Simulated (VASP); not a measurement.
An input for Quantum ESPRESSO's pw.x (written as the equivalent of a VASP run, and not itself run):

```
&CONTROL
  calculation = 'scf'
  pseudo_dir = './pseudo'
  outdir = './out'
  tprnfor = .true.
  tstress = .true.
/
&SYSTEM
  ibrav = 0
  nat = 4
  ntyp = 2
  ecutwfc = 96
  occupations = 'tetrahedra'
  input_dft = 'vdw-df2'
/
&ELECTRONS
  conv_thr = 7.3e-09
  electron_maxstep = 100
/
ATOMIC_SPECIES
  Mn 54.938 Mn.upf
  As 74.922 As.upf
CELL_PARAMETERS angstrom
     1.9403426   -3.3607714   -0.0000000
     1.9403426    3.3607714   -0.0000000
    -0.0000000   -0.0000000    4.8260396
ATOMIC_POSITIONS crystal
  Mn   0.0000000  1.0000000  0.5000000
  Mn   0.0000000  1.0000000  0.0000000
  As   0.3333330  0.6666670  0.2500000
  As   0.6666670  0.3333330  0.7500000
K_POINTS automatic
  10 10 7 0 0 0
```

Q: Translate this input to VASP (INCAR, KPOINTS, POSCAR, choice of POTCAR).

A: One answer among several that fit: 
### INCAR
```
ZAB_VDW = -1.8867
EDIFF = 1E-7
LASPH = .True.   ! aspherical one-centre terms
PREC = Accurate
NEDOS = 601
ISIF = 2   ! forces and stress, cell fixed
AGGAC = 0.0
LUSE_VDW = .True.
LEFG = .True.
ENCUT = 520   ! plane-wave cut-off (eV)
ALGO = Normal   ! blocked Davidson
GGA = ML
LCHARG = .True.
LWAVE = .False.
LMAXMIX = 4
LORBIT = 11   ! lm-projected
LREAL = .False.
NELM = 100   ! most electronic steps
ISMEAR = -5   ! tetrahedra, Bloechl
SYSTEM = MnAs
```

KPOINTS:
```
Automatic mesh
0
Gamma
10 10 7
0 0 0
```

**POSCAR**
```
MnAs
1
    1.9403425711    -3.3607713563    -0.0000000000
    1.9403425711     3.3607713563    -0.0000000000
   -0.0000000000    -0.0000000000     4.8260395711
Mn As
2 2
Direct
  0.0000000000   1.0000000000   0.5000000000
  0.0000000000   1.0000000000   0.0000000000
  0.3333330000   0.6666670000   0.2500000000
  0.6666670000   0.3333330000   0.7500000000
```

POTCAR, in this order: Mn_pv As (PBE.64 set). Program: vasp_std.

Limits of the translation: the potentials are each code's own (VASP's PAW set, PseudoDojo norm-conserving files in pw.x), so ENCUT and ecutwfc are chosen apart and not converted; conv_thr bounds pw.x's estimated SCF error, while EDIFF bounds the energy change between steps; the field gradients of LEFG aren't asked of the other code.

The compound is MnAs in the NiAs type structure. It was relaxed first, which changed the volume by -8 %.
